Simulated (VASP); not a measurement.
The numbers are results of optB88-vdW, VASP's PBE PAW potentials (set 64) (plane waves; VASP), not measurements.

VASP input:

**KPOINTS**
```
Automatic mesh
0
gamma
 7 7 2
```

### INCAR
```
LUSE_VDW = .True.
LMAXMIX = 4
SYSTEM = MoSe2
NSW = 60   # most ionic steps
IBRION = 2   # conjugate gradients
EDIFFG = -0.02   # ionic stop
EDIFF = 1E-6
NELM = 100
GGA = BO
PARAM2 = 0.22
LWAVE = .False.
ISMEAR = 0   # Gaussian
ALGO = Normal
ENCUT = 480   # plane-wave cut-off (eV)
SIGMA = 0.05   # width (eV)
PREC = Accurate
PARAM1 = 0.1833333333
LASPH = .True.   # aspherical one-centre terms
LCHARG = .False.
AGGAC = 0.0
ISIF = 3   # ions, shape and volume
LREAL = .False.   # projection in real space or not
```

POSCAR:
```
MoSe2
1
    3.2708138013    -0.0000000000    -0.0000000000
   -1.6354069007     2.8326082572     0.0000000000
   -0.0000000000     0.0000000000    12.9470787281
Mo Se
2 4
Direct
  0.6666670000   0.3333330000   0.7500000000
  0.3333330000   0.6666670000   0.2500000000
  0.6666670000   0.3333330000   0.3788045628
  0.3333330000   0.6666670000   0.8788045628
  0.3333330000   0.6666670000   0.6211954372
  0.6666670000   0.3333330000   0.1211954372
```

POTCAR, in this order: Mo_sv Se (PBE.64 set). Program: vasp_std.

Output of the run:

OSZICAR:
```
...
DAV:   4    -0.288017292283E+02   -0.50357E+00   -0.50185E+00  1251   0.103E+01
DAV:   5    -0.288125397513E+02   -0.10811E-01   -0.10807E-01  1258   0.137E+00    0.248E+01
DAV:   6    -0.276552741914E+02    0.11573E+01   -0.16401E+01  1095   0.203E+01    0.756E+00
DAV:   7    -0.272852069770E+02    0.37007E+00   -0.10717E+01  1077   0.150E+01    0.703E+00
DAV:   8    -0.269172783668E+02    0.36793E+00   -0.15256E+00  1242   0.632E+00    0.179E+00
DAV:   9    -0.269222647948E+02   -0.49864E-02   -0.18175E-01  1326   0.195E+00    0.896E-01
DAV:  10    -0.269175874485E+02    0.46773E-02   -0.33411E-02  1221   0.100E+00    0.114E-01
DAV:  11    -0.269177974336E+02   -0.20999E-03   -0.11227E-03  1190   0.182E-01    0.520E-02
DAV:  12    -0.269177799813E+02    0.17452E-04   -0.23991E-04  1274   0.874E-02    0.110E-02
DAV:  13    -0.269177849904E+02   -0.50091E-05   -0.27470E-05  1161   0.295E-02    0.106E-02
DAV:  14    -0.269177845988E+02    0.39163E-06   -0.42723E-06  1046   0.122E-02
   1 F= -.26917785E+02 E0= -.26917785E+02  d E =-.269178E+02
       N       E                     dE             d eps       ncg     rms          rms(c)
DAV:   1    -0.330646798573E+02   -0.61469E+01   -0.13806E+02  1015   0.906E+01    0.181E+01
DAV:   2    -0.314857395700E+02    0.15789E+01   -0.89778E+01  1170   0.498E+01    0.112E+01
DAV:   3    -0.268699401668E+02    0.46158E+01   -0.20541E+01  1141   0.179E+01    0.488E+00
DAV:   4    -0.267937013865E+02    0.76239E-01   -0.10990E+00  1145   0.466E+00    0.286E+00
DAV:   5    -0.267626434357E+02    0.31058E-01   -0.31698E-01  1131   0.343E+00    0.825E-01
DAV:   6    -0.267573625520E+02    0.52809E-02   -0.32390E-02  1193   0.917E-01    0.404E-01
DAV:   7    -0.267579437935E+02   -0.58124E-03   -0.21703E-03  1209   0.212E-01    0.141E-01
DAV:   8    -0.267577983963E+02    0.14540E-03   -0.17042E-03  1252   0.158E-01    0.457E-02
DAV:   9    -0.267578034028E+02   -0.50065E-05   -0.25069E-04  1353   0.731E-02    0.201E-02
DAV:  10    -0.267577950975E+02    0.83053E-05   -0.41932E-05  1285   0.306E-02    0.344E-03
DAV:  11    -0.267577957572E+02   -0.65969E-06   -0.35255E-06  1032   0.786E-03
   2 F= -.26757796E+02 E0= -.26757796E+02  d E =0.159989E+00
       N       E                     dE             d eps       ncg     rms          rms(c)
DAV:   1    -0.292090328380E+02   -0.24512E+01   -0.53605E+01  1006   0.558E+01    0.151E+01
DAV:   2    -0.275727728259E+02    0.16363E+01   -0.12884E+01  1110   0.220E+01    0.437E+00
DAV:   3    -0.271326804048E+02    0.44009E+00   -0.44650E+00  1132   0.838E+00    0.250E+00
DAV:   4    -0.270058532527E+02    0.12683E+00   -0.69220E-01  1102   0.477E+00    0.106E+00
DAV:   5    -0.270060297512E+02   -0.17650E-03   -0.83418E-02  1182   0.166E+00    0.111E+00
DAV:   6    -0.270041592234E+02    0.18705E-02   -0.22222E-02  1216   0.701E-01    0.177E-01
DAV:   7    -0.270040335229E+02    0.12570E-03   -0.38836E-03  1219   0.357E-01    0.482E-02
DAV:   8    -0.270039869736E+02    0.46549E-04   -0.14063E-04  1339   0.611E-02    0.384E-02
DAV:   9    -0.270039785447E+02    0.84288E-05   -0.55521E-05  1198   0.411E-02    0.773E-03
DAV:  10    -0.270039780526E+02    0.49209E-06   -0.11427E-06   776   0.618E-03
   3 F= -.27003978E+02 E0= -.27003978E+02  d E =-.861935E-01
       N       E                     dE             d eps       ncg     rms          rms(c)
DAV:   1    -0.270043122975E+02   -0.33375E-03   -0.71281E-03  1020   0.653E-01    0.166E-01
DAV:   2    -0.270041153908E+02    0.19691E-03   -0.23031E-03  1140   0.282E-01    0.568E-02
DAV:   3    -0.270040260770E+02    0.89314E-04   -0.78811E-04  1160   0.113E-01    0.309E-02
DAV:   4    -0.270040101605E+02    0.15916E-04   -0.92392E-05  1143   0.565E-02    0.790E-03
DAV:   5    -0.270040112692E+02   -0.11087E-05   -0.11413E-05  1180   0.173E-02    0.103E-02
DAV:   6    -0.270040119303E+02   -0.66111E-06   -0.30629E-06   869   0.896E-03
   4 F= -.27004012E+02 E0= -.27004012E+02  d E =-.862273E-01
       N       E                     dE             d eps       ncg     rms          rms(c)
DAV:   1    -0.270563553768E+02   -0.52344E-01   -0.17193E+00   992   0.920E+00    0.136E+00
DAV:   2    -0.270207743850E+02    0.35581E-01   -0.10196E-01  1020   0.199E+00    0.495E-01
DAV:   3    -0.270139162630E+02    0.68581E-02   -0.19364E-02  1171   0.735E-01    0.258E-01
DAV:   4    -0.270135387977E+02    0.37747E-03   -0.43708E-03  1238   0.363E-01    0.192E-01
DAV:   5    -0.270132975217E+02    0.24128E-03   -0.14388E-03  1237   0.167E-01    0.492E-02
DAV:   6    -0.270132916546E+02    0.58672E-05   -0.13893E-04  1220   0.653E-02    0.123E-02
DAV:   7    -0.270132905916E+02    0.10630E-05   -0.13549E-05  1046   0.163E-02    0.330E-03
DAV:   8    -0.270132907657E+02   -0.17410E-06   -0.10159E-06   763   0.510E-03
   5 F= -.27013291E+02 E0= -.27013291E+02  d E =-.927884E-02
       N       E                     dE             d eps       ncg     rms          rms(c)
DAV:   1    -0.270138162722E+02   -0.52568E-03   -0.17853E-02  1006   0.937E-01    0.139E-01
DAV:   2    -0.270134484412E+02    0.36783E-03   -0.10518E-03  1034   0.199E-01    0.508E-02
DAV:   3    -0.270133766712E+02    0.71770E-04   -0.19952E-04  1156   0.754E-02    0.271E-02
DAV:   4    -0.270133723515E+02    0.43197E-05   -0.40696E-05  1234   0.348E-02    0.188E-02
DAV:   5    -0.270133694999E+02    0.28516E-05   -0.14239E-05  1109   0.168E-02    0.484E-03
DAV:   6    -0.270133691723E+02    0.32764E-06   -0.14163E-06   651   0.746E-03
   6 F= -.27013369E+02 E0= -.27013369E+02  d E =-.935724E-02
       N       E                     dE             d eps       ncg     rms          rms(c)
DAV:   1    -0.270150671062E+02   -0.16976E-02   -0.49939E-02   999   0.142E+00    0.234E-01
DAV:   2    -0.270143020319E+02    0.76507E-03   -0.10799E-02  1158   0.580E-01    0.141E-01
DAV:   3    -0.270138960772E+02    0.40595E-03   -0.21322E-03  1102   0.200E-01    0.425E-02
DAV:   4    -0.270138524312E+02    0.43646E-04   -0.33002E-04  1016   0.101E-01    0.236E-02
DAV:   5    -0.270138535721E+02   -0.11409E-05   -0.11984E-05  1189   0.161E-02    0.149E-02
DAV:   6    -0.270138526445E+02    0.92761E-06   -0.37956E-06   970   0.944E-03
   7 F= -.27013853E+02 E0= -.27013853E+02  d E =-.483472E-03
       N       E                     dE             d eps       ncg     rms          rms(c)
DAV:   1    -0.270259306223E+02   -0.12077E-01   -0.44746E-01   999   0.424E+00    0.704E-01
DAV:   2    -0.270190724540E+02    0.68582E-02   -0.98708E-02  1158   0.175E+00    0.424E-01
DAV:   3    -0.270153407828E+02    0.37317E-02   -0.19471E-02  1088   0.603E-01    0.127E-01
DAV:   4    -0.270149574681E+02    0.38331E-03   -0.29565E-03  1016   0.300E-01    0.700E-02
DAV:   5    -0.270149719552E+02   -0.14487E-04   -0.10866E-04  1316   0.481E-02    0.449E-02
DAV:   6    -0.270149657847E+02    0.61705E-05   -0.34227E-05  1256   0.256E-02    0.848E-03
DAV:   7    -0.270149654671E+02    0.31758E-06   -0.49149E-06  1018   0.113E-02
   8 F= -.27014965E+02 E0= -.27014965E+02  d E =-.159629E-02
       N       E                     dE             d eps       ncg     rms          rms(c)
DAV:   1    -0.270595239868E+02   -0.44558E-01   -0.17895E+00   999   0.847E+00    0.141E+00
DAV:   2    -0.270324883075E+02    0.27036E-01   -0.40141E-01  1158   0.353E+00    0.856E-01
DAV:   3    -0.270171988299E+02    0.15289E-01   -0.78778E-02  1096   0.121E+00    0.251E-01
DAV:   4    -0.270156771937E+02    0.15216E-02   -0.11728E-02  1000   0.591E-01    0.138E-01
DAV:   5    -0.270157429546E+02   -0.65761E-04   -0.45197E-04  1302   0.965E-02    0.917E-02
DAV:   6    -0.270157181333E+02    0.24821E-04   -0.14940E-04  1288   0.534E-02    0.171E-02
DAV:   7    -0.270157175667E+02    0.56663E-06   -0.19691E-05  1188   0.217E-02    0.393E-03
DAV:   8    -0.270157178912E+02   -0.32449E-06   -0.16535E-06   849   0.565E-03
   9 F= -.27015718E+02 E0= -.27015718E+02  d E =-.234872E-02
```

**OUTCAR**
```
------------------------ aborting loop because EDIFF is reached ----------------------------------------
  FORCE on cell =-STRESS in cart. coord.  units (eV):
  Direction    XX          YY          ZZ          XY          YZ          ZX
  --------------------------------------------------------------------------------------
  Total       -0.0463152     -0.0463153     -0.0270634      0.0000000     -0.0000000      0.0000000
  in kB       -0.5855457     -0.5855459     -0.3421526      0.0000000     -0.0000000      0.0000000
  external PRESSURE =      -0.5044147 kB  Pullay stress =       0.0000000 kB
  volume of cell :      126.73
      direct lattice vectors                 reciprocal lattice vectors
     3.333186625 -0.000000000  0.000000000     0.300013204  0.173212678 -0.000000000
    -1.666593313  2.886624731 -0.000000000     0.000000000  0.346425356 -0.000000000
     0.000000000  0.000000000 13.171153765     0.000000000  0.000000000  0.075923493
  FREE ENERGIE OF THE ION-ELECTRON SYSTEM (eV)
  ---------------------------------------------------
  free  energy   TOTEN  =       -27.0157178912 eV

  energy  without entropy=      -27.0157178912  energy(sigma->0) =      -27.01571789

 reached required accuracy - stopping structural energy minimisation
```
(Selected blocks of OUTCAR.)

CONTCAR:
```
MoSe2
   1.00000000000000
     3.3331866254785294   -0.0000000000011108    0.0000000000000000
    -1.6665933127911798    2.8866247312804312   -0.0000000000000000
     0.0000000000000000    0.0000000000000000   13.1711537648321571
  Mo              Se
     2     4
Direct
     0.6666669999999968    0.3333330000000032    0.7500000000000000
     0.3333330000000032    0.6666669999999968    0.2500000000000000
     0.6666669999999968    0.3333330000000032    0.3773822247652909
     0.3333330000000032    0.6666669999999968    0.8773822247652909
     0.3333330000000032    0.6666669999999968    0.6226177752347091
     0.6666669999999968    0.3333330000000032    0.1226177752347091
```

**OUTCAR**
```
 val. band max:        5.7601600690   @ k =   0.0000   0.0000   0.0000

 cond. band min:       6.7664210668   @ k =   0.1429   0.1429   0.0000


 Fermi energy:         6.1574423888

 k-point     1 :       0.0000    0.0000    0.0000
  band No.  band energies     occupation
      1     -55.4593      2.00000
      2     -55.4593      2.00000
      3     -29.5929      2.00000
      4     -29.5928      2.00000
      5     -29.4453      2.00000
      6     -29.4453      2.00000
      7     -29.4453      2.00000
      8     -29.4453      2.00000
      9      -8.8074      2.00000
     10      -8.5650      2.00000
     11      -7.9206      2.00000
     12      -7.5641      2.00000
     13      -0.3576      2.00000
     14       0.6582      2.00000
     15       2.6080      2.00000
     16       3.3232      2.00000
     17       3.3232      2.00000
     18       3.3374      2.00000
     19       3.3374      2.00000
     20       4.2614      2.00000
     21       4.2615      2.00000
     22       4.3021      2.00000
     23       4.3021      2.00000
     24       4.8138      2.00000
     25       4.9424      2.00000
     26       5.7602      2.00000
     27       8.1465      0.00000
     28       8.1466      0.00000
     29       8.2054      0.00000
     30       8.2055      0.00000
     31       8.2908      0.00000

 k-point     2 :       0.1429    0.0000    0.0000
  band No.  band energies     occupation
      1     -55.4556      2.00000
      2     -55.4556      2.00000
      3     -29.5841      2.00000
      4     -29.5840      2.00000
      5     -29.4883      2.00000
      6     -29.4883      2.00000
      7     -29.4552      2.00000
      8     -29.4552      2.00000
      9      -8.5482      2.00000
     10      -8.3127      2.00000
     11      -7.7660      2.00000
     12      -7.4359      2.00000
     13      -0.0363      2.00000
     14       0.9684      2.00000
     15       2.2947      2.00000
     16       2.6743      2.00000
     17       2.7236      2.00000
...
```

Energy and stress use the plane-wave basis of the starting cell.

The compound is MoSe2 in the 2H layered structure. This run relaxes it. Symmetry was kept, so distortions that lower it aren't found. The start is the result of an earlier pass.
